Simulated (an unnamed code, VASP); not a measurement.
**Two plane-wave programs on B2Br**

```
B Br
1.0
     3.74534    0.00000    0.00000
    -1.87267    3.24357    0.00000
     0.00000    0.00000    9.17408
B Br
4 2
Cartesian
  0.0000 0.0000 3.4861
  0.0000 0.0000 5.6879
  1.8729 1.0811 0.2110
  -0.0002 2.1625 8.9631
  1.8729 1.0811 2.8073
  -0.0002 2.1625 6.3668
```

Alike in both runs: task relaxation of cell and atoms; functional PBE; k mesh 9 × 9 × 3; no spin polarisation.

```csv
,VASP,unnamed code
version,VASP 6.6.1,unnamed code
potentials or method,"VASP PAW PBE potentials, release 64 (B, Br)",PAW plane waves
plane-wave cutoff (eV),600,420
occupations,"fermi-dirac, width 0.1 eV",fermi-dirac
valence electrons in the cell,26,26
```

VASP gave:

- relaxed volume (Å³/atom): 14.37
- relaxed cell length with the largest relative difference (Å): 10.336
- energy change over the relaxation (meV/atom): -646

Question: What did the unnamed code give for the same quantities?

Answer: Relaxed volume (Å³/atom): 14.43; relaxed cell length with the largest relative difference (Å): 10.403; energy change over the relaxation (meV/atom): -646.

The unnamed code warned: «structure_snapped_to_symmetry».

Caveats: the volume moved by over 15 %; this functional lacks dispersion, which binds the layers, so the pressure and a relaxed spacing across them are unreliable.

Time and hardware:

|  | VASP | unnamed code |
| --- | --- | --- |
| wall time | not given | 70 s |
| run on | 1 core | 2 threads |
| processor | Intel Xeon Platinum 8559C (Emerald Rapids) | Arm Neoverse V1 |
| launch command | `mpirun -np 1 vasp_std > vasp.out` | `dft run input.yaml --threads 2 --pin off --max-ram 3584MiB --backend cpu --events-out ev --progress --plain --runs-dir out` |

Each run was timed once on a shared host, so it is rough. The unnamed code's time covers its whole relaxation, of 16 steps. The unnamed code was a development build.
